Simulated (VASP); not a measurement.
Level of theory: PBE GGA, VASP's PBE PAW potentials (set 64) (plane waves; VASP 6.6.1).

VASP ran on this input.

### KPOINTS
```
Automatic mesh
0
Gamma
6 4 1
0 0 0
```

**INCAR**
```
# general
SYSTEM   =  SrO(110) slab
PREC     =  Normal
ENCUT    =  450   # plane-wave cut-off (eV)
LREAL    =  .False.   # projection in real space or not
LASPH    =  .True.   # aspherical one-centre terms

# electronic loop
EDIFF    =  1E-6   # SCF stop (eV)
NELM     =  100
NELMIN   =  4
ALGO     =  Normal   # blocked Davidson
LMAXMIX  =  4   # l cut-off of mixed one-centre charges

# smearing
ISMEAR   =  0
SIGMA    =  0.05

# functional
GGA      =  PE

# output
LWAVE    =  .False.
LCHARG   =  .False.
LORBIT   =  11
LVHAR    =  .True.

# other
LDIPOL   =  .True.
IDIPOL   =  3
DIPOL    =  0.5 0.5 0.5
```

### POSCAR
```
SrO(110) slab
1.0
  3.6806099522   0.0000000000   0.0000000000
  0.0000000000   5.2051684992   0.0000000000
  0.0000000000   0.0000000000  26.1731336332
Sr O
6 6
Cartesian
  0.0000000000   0.0000000000   8.5579255150
  1.8403049761   2.6025842496  10.2340232366
  0.0000000000   0.0000000000  12.1926567976
  1.8403049761   2.6025842496  13.9804768356
  0.0000000000   0.0000000000  15.9391103966
  1.8403049761   2.6025842496  17.6152081182
  1.8403049761   0.0000000000  10.1436068614
  0.0000000000   2.6025842496   8.6785009487
  1.8403049761   0.0000000000  13.8952903000
  0.0000000000   2.6025842496  12.2778433332
  1.8403049761   0.0000000000  17.4946326845
  0.0000000000   2.6025842496  16.0295267718
```

POTCAR, in this order: Sr_sv O (PBE.64 set). Program: vasp_std. Read from the step before: WAVECAR.

The run wrote:

**OSZICAR**
```
       N       E                     dE             d eps       ncg     rms          rms(c)
DAV:   1    -0.696681303168E+02   -0.69668E+02   -0.11395E-06   954   0.538E-03    0.111E-03
DAV:   2    -0.696681303082E+02    0.86457E-08   -0.32850E-07   949   0.257E-03    0.717E-04
DAV:   3    -0.696681303108E+02   -0.26594E-08   -0.27970E-07   930   0.210E-03    0.650E-04
DAV:   4    -0.696681303151E+02   -0.42764E-08   -0.10413E-07   914   0.146E-03
   1 F= -.69668130E+02 E0= -.69668130E+02  d E =-.482631E-17
```

**OUTCAR**
```
------------------------ aborting loop because EDIFF is reached ----------------------------------------
  FORCE on cell =-STRESS in cart. coord.  units (eV):
  Direction    XX          YY          ZZ          XY          YZ          ZX
  --------------------------------------------------------------------------------------
  Total        3.7670482     -8.1042450     -1.4903569      0.0000000      0.0000000      0.0000000
  in kB       12.0365342    -25.8948163     -4.7620129      0.0000000      0.0000000      0.0000000
  external PRESSURE =      -6.2067650 kB  Pullay stress =       0.0000000 kB
  volume of cell :      501.43
      direct lattice vectors                 reciprocal lattice vectors
     3.680609952  0.000000000  0.000000000     0.271694098  0.000000000  0.000000000
     0.000000000  5.205168499  0.000000000     0.000000000  0.192116739  0.000000000
     0.000000000  0.000000000 26.173133633     0.000000000  0.000000000  0.038207118
 POSITION                                       TOTAL-FORCE (eV/Angst)
 -----------------------------------------------------------------------------------
      0.00000      0.00000      8.55793         0.000000      0.000000      0.023129
      1.84030      2.60258     10.23402         0.000000      0.000000      0.034054
      0.00000      0.00000     12.19266         0.000000      0.000000      0.004862
      1.84030      2.60258     13.98048         0.000000      0.000000     -0.004862
      0.00000      0.00000     15.93911         0.000000      0.000000     -0.034054
      1.84030      2.60258     17.61521         0.000000      0.000000     -0.023129
      1.84030      0.00000     10.14361         0.000000      0.000000      0.000217
      0.00000      2.60258      8.67850         0.000000      0.000000      0.006523
      1.84030      0.00000     13.89529         0.000000      0.000000      0.018271
      0.00000      2.60258     12.27784         0.000000      0.000000     -0.018271
      1.84030      0.00000     17.49463         0.000000      0.000000     -0.006523
      0.00000      2.60258     16.02953         0.000000      0.000000     -0.000217
 -----------------------------------------------------------------------------------
    total drift:                                0.000000      0.000000      0.000000
  FREE ENERGIE OF THE ION-ELECTRON SYSTEM (eV)
  ---------------------------------------------------
  free  energy   TOTEN  =       -69.6681303151 eV

  energy  without entropy=      -69.6681303151  energy(sigma->0) =      -69.66813032

 total charge

# of ion       s       p       d       tot
------------------------------------------
    1        2.017   5.767   0.267   8.051
    2        2.018   5.807   0.274   8.099
    3        2.014   5.799   0.245   8.058
    4        2.014   5.799   0.245   8.058
    5        2.018   5.807   0.274   8.099
    6        2.017   5.767   0.267   8.051
    7        1.563   3.418   0.000   4.982
    8        1.567   3.382   0.000   4.948
    9        1.562   3.408   0.000   4.970
   10        1.562   3.408   0.000   4.970
   11        1.567   3.382   0.000   4.948
   12        1.563   3.418   0.000   4.982
--------------------------------------------------
tot         21.482  55.161   1.573  78.216
```
(Selected blocks of OUTCAR.)

**OUTCAR**
```
 val. band max:       -1.0238120767   @ k =   0.0000   0.0000   0.0000

 cond. band min:       0.7857696788   @ k =   0.0000   0.0000   0.0000


 Fermi energy:        -0.7359351308

 k-point     1 :       0.0000    0.0000    0.0000
  band No.  band energies     occupation
      1     -34.8844      2.00000
      2     -34.8844      2.00000
      3     -34.0863      2.00000
      4     -34.0022      2.00000
      5     -33.4217      2.00000
      6     -33.4201      2.00000
      7     -18.0537      2.00000
      8     -18.0352      2.00000
      9     -17.2259      2.00000
     10     -17.2144      2.00000
     11     -16.8453      2.00000
     12     -16.8447      2.00000
     13     -16.8445      2.00000
     14     -16.8413      2.00000
     15     -16.5786      2.00000
     16     -16.4446      2.00000
     17     -16.4406      2.00000
     18     -16.0469      2.00000
     19     -16.0385      2.00000
     20     -16.0181      2.00000
     21     -16.0136      2.00000
     22     -15.8552      2.00000
     23     -15.6025      2.00000
     24     -15.5729      2.00000
     25     -15.3019      2.00000
     26     -15.3015      2.00000
     27     -15.2957      2.00000
     28     -15.2131      2.00000
     29     -14.4237      2.00000
     30     -14.3713      2.00000
     31      -3.2260      2.00000
     32      -3.1420      2.00000
     33      -2.6140      2.00000
     34      -2.6128      2.00000
     35      -2.4142      2.00000
     36      -2.3279      2.00000
     37      -2.2106      2.00000
     38      -2.1961      2.00000
     39      -1.9682      2.00000
     40      -1.9558      2.00000
     41      -1.9126      2.00000
     42      -1.5737      2.00000
     43      -1.5664      2.00000
     44      -1.4604      2.00000
     45      -1.1881      2.00000
     46      -1.1821      2.00000
     47      -1.0518      2.00000
     48      -1.0238      2.00000
     49       0.7858      0.00000
     50       0.8620      0.00000
     51       2.1177      0.00000
...
```

The run did not end as a converged relaxation.  At this cut-off the stress carries a Pulay error, which pulls relaxed volumes low.

The cell is a thin slab with vacuum, built from SrO (rock salt): (110) face.
